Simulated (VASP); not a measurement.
# InP: G0W0 gap of a sheet against vacuum, part 2 of 5

How does the G0W0 gap of a single sheet of InP depend on the vacuum between its repeats?

VASP 6.6.1, plane waves and PAW; the level of theory is named at each step.

So far. Step 2 (Relaxation): At PBE, with these data sets, the largest force is down to 0.0074 eV/Å. The lattice constant was typed and isn't relaxed: the sheet is compressed, by 3.8 N/m.

## 3. Ground state

This step: PBE; plane waves and PAW (In_d_GW, P_GW) (VASP 6.6.1).

The orbitals come from a self-consistent PBE run with a tight EDIFF and a narrow smearing. KPOINTS_OPT adds the bands along a path, which shows whether the mesh holds the band edges.

Input file INCAR:

```
SYSTEM = InP
PREC = Accurate
ENCUT = 300
EDIFF = 1E-08
NELM = 100
ISMEAR = 0
SIGMA = 0.01
LREAL = .FALSE.
ALGO = Normal
GGA = PE
NBANDS = 15
LORBIT = 11
LWAVE = .TRUE.
LCHARG = .FALSE.
KPAR = 8
```

Input file POSCAR:

```
InP
1.0
    3.9977842103      0.0000000000      0.0000000000
   -1.9988921052      3.4621826850      0.0000000000
    0.0000000000      0.0000000000      8.0000000000
In P
1 1
Direct
    0.3333333333      0.6666666667      0.4544083064
    0.6666666667      0.3333333333      0.5455916936
```

Input file KPOINTS:

```
Automatic mesh
0
Gamma
9 9 1
0 0 0
```

Input file KPOINTS_OPT:

```
Line mode
12
Line-mode
Reciprocal
  0.00000000   0.00000000   0.00000000 GAMMA
  0.50000000   0.00000000   0.00000000 M

  0.50000000   0.00000000   0.00000000 M
  0.33333333   0.33333333   0.00000000 K

  0.33333333   0.33333333   0.00000000 K
  0.00000000   0.00000000   0.00000000 GAMMA

  0.00000000   0.00000000   0.00000000 GAMMA
  0.00000000   0.00000000   0.50000000 A

  0.00000000   0.00000000   0.50000000 A
  0.50000000   0.00000000   0.50000000 L

  0.50000000   0.00000000   0.50000000 L
  0.33333333   0.33333333   0.50000000 H

  0.33333333   0.33333333   0.50000000 H
  0.00000000   0.00000000   0.50000000 A

  0.50000000   0.00000000   0.50000000 L
  0.50000000   0.00000000   0.00000000 M

  0.33333333   0.33333333   0.00000000 K
  0.33333333   0.33333333   0.50000000 H
```

Potentials, in the order of the species: In_d_GW and P_GW (PBE family, release 64).

Run with:

```
$ mpirun -np 8 vasp_std
```

The program printed:

```text
[banner, memory and clock lines left out]
running    8 mpi-ranks, on    1 nodes
 distrk:  each k-point on    1 cores,    8 groups
 distr:  one band on    1 cores,    1 groups

 POSCAR found type information on POSCAR InP
 POSCAR found :  2 types and       2 ions
 [... a notice as in an earlier step ...]

 LDA part: xc-table for (Slater+PW92), standard interpolation
 POSCAR, INCAR and KPOINTS ok, starting setup
 FFT: planning ... GRIDC
 FFT: planning ... GRID_SOFT
 FFT: planning ... GRID
 WAVECAR not read
 entering main loop
       N       E                     dE             d eps       ncg     rms          rms(c)
DAV:   1     0.135250044737E+03    0.13525E+03   -0.55859E+03   444   0.125E+03
DAV:   2     0.108056175350E+02   -0.12444E+03   -0.11423E+03   482   0.399E+02
DAV:   3    -0.655868212783E+01   -0.17364E+02   -0.17264E+02   593   0.172E+02
DAV:   4    -0.803313678607E+01   -0.14745E+01   -0.14737E+01   525   0.427E+01
DAV:   5    -0.808010682576E+01   -0.46970E-01   -0.46968E-01   617   0.837E+00    0.691E+00
DAV:   6    -0.738116229997E+01    0.69894E+00   -0.14378E+00   699   0.341E+01    0.354E+00
DAV:   7    -0.731734903958E+01    0.63813E-01   -0.31610E-01   579   0.626E+00    0.134E+00
DAV:   8    -0.730371603412E+01    0.13633E-01   -0.34502E-02   610   0.482E+00    0.201E-01
DAV:   9    -0.730237422293E+01    0.13418E-02   -0.90805E-03   603   0.240E+00    0.142E-01
DAV:  10    -0.730370262505E+01   -0.13284E-02   -0.17289E-03   574   0.840E-01    0.554E-02
DAV:  11    -0.730424994490E+01   -0.54732E-03   -0.14538E-03   416   0.218E-01    0.510E-02
DAV:  12    -0.730430812536E+01   -0.58180E-04   -0.19440E-04   511   0.128E-01    0.144E-02
DAV:  13    -0.730432981031E+01   -0.21685E-04   -0.36082E-05   527   0.605E-02    0.839E-03
DAV:  14    -0.730436445554E+01   -0.34645E-04   -0.98925E-06   513   0.398E-02    0.267E-03
DAV:  15    -0.730436610913E+01   -0.16536E-05   -0.93038E-07   577   0.123E-02    0.101E-03
DAV:  16    -0.730436634700E+01   -0.23788E-06   -0.27630E-07   566   0.580E-03    0.439E-04
DAV:  17    -0.730436635436E+01   -0.73544E-08   -0.20948E-08   463   0.242E-03
   1 F= -.73043664E+01 E0= -.73043664E+01  d E =-.201308E-33
 Start KPOINTS_OPT (optional k-point list driver)
k-point batch [1-12\108]
       N       E                     dE             ncg
DAV:   1    -0.516995921423E+03   -0.29839E+04      437
DAV:   2    -0.204306815220E+04   -0.15261E+04      555
DAV:   3    -0.222360244752E+04   -0.18053E+03      543
DAV:   4    -0.224192066569E+04   -0.18318E+02      536
DAV:   5    -0.224397265815E+04   -0.20520E+01      591
DAV:   6    -0.224400538428E+04   -0.32726E-01      561
DAV:   7    -0.224400623387E+04   -0.84959E-03      596
DAV:   8    -0.224400626180E+04   -0.27928E-04      533
DAV:   9    -0.224400626322E+04   -0.14215E-05      597
DAV:  10    -0.224400626329E+04   -0.71031E-07      524
DAV:  11    -0.224400626330E+04   -0.57325E-08      428
[...]
k-point batch [97-108\108]
       N       E                     dE             ncg
DAV:   1    -0.511903706492E+03   -0.59467E+04      416
DAV:   2    -0.204980553276E+04   -0.15379E+04      460
DAV:   3    -0.228233646114E+04   -0.23253E+03      632
DAV:   4    -0.229521139722E+04   -0.12875E+02      574
DAV:   5    -0.229590674832E+04   -0.69535E+00      612
DAV:   6    -0.229593703448E+04   -0.30286E-01      582
DAV:   7    -0.229593750646E+04   -0.47199E-03      603
DAV:   8    -0.229593752899E+04   -0.22525E-04      576
DAV:   9    -0.229593752985E+04   -0.85932E-06      596
DAV:  10    -0.229593752990E+04   -0.49331E-07      482
DAV:  11    -0.229593752990E+04   -0.13765E-08      383
 writing wavefunctions
```

It took 19 s on 8 MPI ranks of AMD EPYC 7R43, shared host; peak memory 1.2 GiB.

OUTCAR, selected parts (step 3):

```text
The static configuration has the point symmetry C_3v.

 Found     12 irreducible k-points:

   k-points           NKPTS =     12   k-points in BZ     NKDIM =     12   number of bands    NBANDS=     15

   dimension x,y,z NGX =    24 NGY =   24 NGZ =   48
   dimension x,y,z NGXF=    48 NGYF=   48 NGZF=   96

   ENCUT  =  300.0 eV  22.05 Ry    4.70 a.u.   5.65  5.65 11.30*2*pi/ulx,y,z

   NELECT =      18.0000    total number of electrons

 E-fermi :  -0.7227

 k-point     1 :       0.0000    0.0000    0.0000
  band No.  band energies     occupation
    ...
      5     -14.8001      2.00000
      6     -11.5144      2.00000
      7      -3.6257      2.00000
      8      -0.8056      2.00000
      9      -0.8056      2.00000
     10       0.7421      0.00000
     11       2.2346      0.00000
     12       4.4193      0.00000
     13       4.4193      0.00000
     14       4.7371      0.00000
    ...

 k-point     2 :       0.1111    0.0000    0.0000
  band No.  band energies     occupation
    ...
      5     -14.7959      2.00000
      6     -11.3855      2.00000
      7      -3.5754      2.00000
      8      -1.7406      2.00000
      9      -1.0406      2.00000
     10       1.1004      0.00000
     11       2.7272      0.00000
     12       4.1284      0.00000
     13       4.7798      0.00000
     14       4.8343      0.00000
    ...

  Total        3.1659109      3.1659109      0.0486048     -0.0000000      0.0000000      0.0000000
  in kB       45.8089092     45.8089092      0.7032838     -0.0000000      0.0000000      0.0000000
  external PRESSURE =      30.7737007 kB  Pullay stress =       0.0000000 kB

  energy-cutoff  :      300.00
  volume of cell :      110.73
      direct lattice vectors                 reciprocal lattice vectors
     3.997784210  0.000000000  0.000000000     0.250138564  0.144417567  0.000000000
    -1.998892105  3.462182685  0.000000000     0.000000000  0.288835134  0.000000000
     0.000000000  0.000000000  8.000000000     0.000000000  0.000000000  0.125000000

 POSITION                                       TOTAL-FORCE (eV/Angst)
 -----------------------------------------------------------------------------------
     -0.00000      2.30812      3.63527        -0.000000     -0.000000     -0.005387
      1.99889      1.15406      4.36473         0.000000      0.000000      0.005387
 -----------------------------------------------------------------------------------
    total drift:                                0.000001     -0.000000     -0.001304

  FREE ENERGIE OF THE ION-ELECTRON SYSTEM (eV)
  ---------------------------------------------------
  free  energy   TOTEN  =        -7.3043663544 eV

  energy  without entropy=       -7.3043663544  energy(sigma->0) =       -7.30436635

 total charge
# of ion       s       p       d       f       tot
--------------------------------------------------
    1        0.855   0.707  10.052   0.023  11.637
    2        1.169   1.677   0.036   0.000   2.883
--------------------------------------------------
tot          2.025   2.385  10.089   0.023  14.520

[... 2 parts as in an earlier step ...]

[... 7 further parts left out ...]
```

This step gave:

```yaml
free_energy_toten: -7.304 eV
fermi_energy: -0.7227 eV
least_gap_on_mesh_and_path: 1.487 eV
least_direct_gap_on_mesh_and_path: 1.547 eV
```

The highest empty bands on the path are converged less tightly, to about 0.1 eV. Electronic bands along the path, in eV, zero at the valence-band top; v1 is the highest filled band, c1 the lowest empty one:

```
          point      v4     v3     v2     v1    c1    c2    c3    c4
              Γ  -10.71  -2.82   0.00   0.00  1.55  3.04  5.22  5.22
0.45 of the way  -10.19  -3.19  -1.81  -0.76  2.17  3.53  4.90  6.26
              M   -9.05  -5.53  -1.49  -0.97  1.52  2.97  5.50  6.26
0.55 of the way   -8.89  -5.46  -2.61  -0.71  1.60  4.46  5.59  6.14
              K   -8.72  -5.45  -3.22  -0.53  1.59  4.79  6.23  6.35
0.45 of the way   -9.74  -4.03  -1.76  -1.49  2.22  4.48  4.90  5.68
              Γ  -10.71  -2.82   0.00   0.00  1.55  3.04  5.22  5.22
0.45 of the way  -10.71  -2.83   0.00   0.00  1.63  3.10  5.13  5.23
              A  -10.71  -2.84   0.00   0.00  1.74  3.24  4.61  5.23
0.55 of the way   -9.97  -3.70  -1.76  -0.96  2.28  3.38  5.35  5.76
              L   -9.05  -5.53  -1.49  -0.98  1.49  2.97  5.76  7.31
0.55 of the way   -8.89  -5.46  -2.61  -0.72  1.57  4.47  5.47  6.66
              H   -8.72  -5.45  -3.22  -0.54  1.56  4.66  6.34  6.67
0.55 of the way  -10.02  -3.48  -1.74  -1.28  2.39  4.47  4.79  5.51
              A  -10.71  -2.84   0.00   0.00  1.74  3.24  4.61  5.23
      jump to L   -9.05  -5.53  -1.49  -0.98  1.49  2.97  5.76  7.31
0.55 of the way   -9.05  -5.53  -1.49  -0.97  1.50  2.97  5.60  6.54
              M   -9.05  -5.53  -1.49  -0.97  1.52  2.97  5.50  6.26
      jump to K   -8.72  -5.45  -3.22  -0.53  1.59  4.79  6.23  6.35
0.45 of the way   -8.72  -5.45  -3.22  -0.53  1.58  4.73  6.35  6.38
              H   -8.72  -5.45  -3.22  -0.54  1.56  4.66  6.34  6.67
```

The electronic bands as a text plot (rows in eV, shown from -8.0 to 5.0 only):

```
    4.7 | +++++     ++++++++++   ++++++       ++++++++++++    +++
    4.2 |          +       ++                +        +
    3.6 | +++     +          +      ++++               ++
    3.1 |+   +++++            ++++++    +++++            +++++
    2.6 |                             +              +++
    2.0 | +++++         ++++++      ++ +++        +++   +
    1.5 |+     +++++++++      ++++++      ++++++++       ++++++++
    0.9 |
    0.4 |
   -0.1 |***                 *********                  **
   -0.7 | * *    *******    **      * *     ******    ***     ***
   -1.2 |  * ****       ****         * *****      ** * *  ****
   -1.8 |   ***  **       ***         ***   *       ***
   -2.3 |          *    **                   *    **
   -2.9 |***        *  *    ***********       **      ****
   -3.4 |   *        **    *                    **   *        ***
   -3.9 |    *            *            *            *
   -4.5 |     *          *              **         *
   -5.0 |      *       **                         *
   -5.6 |       *******                   ********        *******
   -6.1 |
   -6.6 |
   -7.2 |
   -7.7 |
         Γ       M    K        Γ   A       L    H       A|L M|K H
```

The cell has a gap of 1.49 eV on mesh and path; the in-plane stress times the cell height is +3.7 N/m (compression positive), so the typed lattice constant isn't this level's equilibrium. Spin-orbit coupling is left out, which can shift or reorder these edges.

## 4. Empty bands, box 8 Å

ALGO = Exact makes the empty bands from the converged ground state in one step. LOPTICS writes the k-derivatives of the orbitals (WAVEDER), which give the long-wavelength limit of the screening.

Input file INCAR:

```
SYSTEM = InP
PREC = Accurate
ENCUT = 300
ISMEAR = 0
SIGMA = 0.01
LREAL = .FALSE.
GGA = PE
NBANDS = 216
ALGO = Exact
NELM = 1
LWAVE = .TRUE.
LCHARG = .FALSE.
LOPTICS = .TRUE.
NEDOS = 1000
CSHIFT = 0.1
```

POSCAR is that of step 3.

KPOINTS is that of step 3.

Run with:

```
$ mpirun -np 8 vasp_std
```

The program printed:

```text
[banner, memory and clock lines left out]
running    8 mpi-ranks, on    1 nodes
 distrk:  each k-point on    8 cores,    1 groups
 distr:  one band on    1 cores,    8 groups

 POSCAR found type information on POSCAR InP
 POSCAR found :  2 types and       2 ions
 [... a notice as in an earlier step ...]

 LDA part: xc-table for (Slater+PW92), standard interpolation
 found WAVECAR, reading the header
  number of bands has changed, file:    15 present:   216
  trying to continue reading WAVECAR, but it might fail
 POSCAR, INCAR and KPOINTS ok, starting setup
 FFT: planning ... GRIDC
 FFT: planning ... GRID_SOFT
 FFT: planning ... GRID
 reading WAVECAR
 random initialization beyond band           15
 the WAVECAR file was read successfully
 initial charge from wavefunction
 entering main loop
       N       E                     dE             d eps       ncg     rms          rms(c)
DIA:   1    -0.730436636586E+01   -0.73044E+01    0.00000E+00     0   0.000E+00
   1 F= -.73043664E+01 E0= -.73043664E+01  d E =-.212423E-17
 writing wavefunctions
 optical routines
 imaginary and real dielectric function
 recalculating local potential from charge density
 direction            1
 direction            2
 direction            3
```

Run time: 17 s. Hardware: 8 MPI ranks; peak memory 1.4 GiB; 2.2 min of CPU time.

OUTCAR, selected parts (step 4):

```text
The static configuration has the point symmetry C_3v.

 Found     12 irreducible k-points:

   k-points           NKPTS =     12   k-points in BZ     NKDIM =     12   number of bands    NBANDS=    216

   NELECT =      18.0000    total number of electrons

 E-fermi :  -0.7491

 k-point     1 :       0.0000    0.0000    0.0000
  band No.  band energies     occupation
    ...
      5     -14.8001      2.00000
      6     -11.5143      2.00000
      7      -3.6256      2.00000
      8      -0.8055      2.00000
      9      -0.8055      2.00000
     10       0.7420      0.00000
     11       2.2344      0.00000
     12       4.4194      0.00000
     13       4.4194      0.00000
     14       4.7367      0.00000
    ...

 k-point     2 :       0.1111    0.0000    0.0000
  band No.  band energies     occupation
    ...
      5     -14.7959      2.00000
      6     -11.3854      2.00000
      7      -3.5753      2.00000
      8      -1.7405      2.00000
      9      -1.0405      2.00000
     10       1.1003      0.00000
     11       2.7271      0.00000
     12       4.1284      0.00000
     13       4.7796      0.00000
     14       4.8344      0.00000
    ...

  Total        3.1655560      3.1655560      0.0471973     -0.0000000      0.0000000      0.0000000
  in kB       45.8037739     45.8037739      0.6829177     -0.0000000      0.0000000      0.0000000
  external PRESSURE =      30.7634885 kB  Pullay stress =       0.0000000 kB

 POSITION                                       TOTAL-FORCE (eV/Angst)
 -----------------------------------------------------------------------------------
     -0.00000      2.30812      3.63527         0.000000     -0.000000     -0.005508
      1.99889      1.15406      4.36473        -0.000000      0.000000      0.005508
 -----------------------------------------------------------------------------------
    total drift:                                0.000001     -0.000000     -0.001428

  FREE ENERGIE OF THE ION-ELECTRON SYSTEM (eV)
  ---------------------------------------------------
  free  energy   TOTEN  =        -7.3043663659 eV

  energy  without entropy=       -7.3043663659  energy(sigma->0) =       -7.30436637

 plasma frequency squared (from intraband transitions) (eV^2)
  --------------------------------------------------------------------------------------
       0.000      -0.000       0.000
      -0.000       0.000      -0.000
       0.000      -0.000       0.000

[... 7 parts as in an earlier step ...]

[... 5 further parts left out ...]
```

The gap is read on the k-mesh alone, so it is an upper bound where the band edges lie off the mesh.

This step gave:

- gap on the k-mesh: 1.547 eV
- least direct gap on the k-mesh: 1.547 eV

WAVECAR now holds 216 bands for 18 electrons.

(Continued in part 3 of 5.)

[Lines on the potential files, build, host, timing and source positions are cut from VASP's logs without a mark.]

[Logs are printed without paths, hosts, clocks, repeated set-up lines and the standing remarks that a program may print on its own settings, such as how far it seeks lower states.]

[Hosts, paths, dates, database ids (printed as entryN), source tags and the programs' standing remarks are cut or masked in the printed files.]

[Pressures printed for these runs are not shown converged in the cutoff: they can be off by several GPa and have the wrong sign.]

[In band tables of VASP the shares of atoms and orbitals are scaled to a sum of 1 inside the atoms' spheres.]
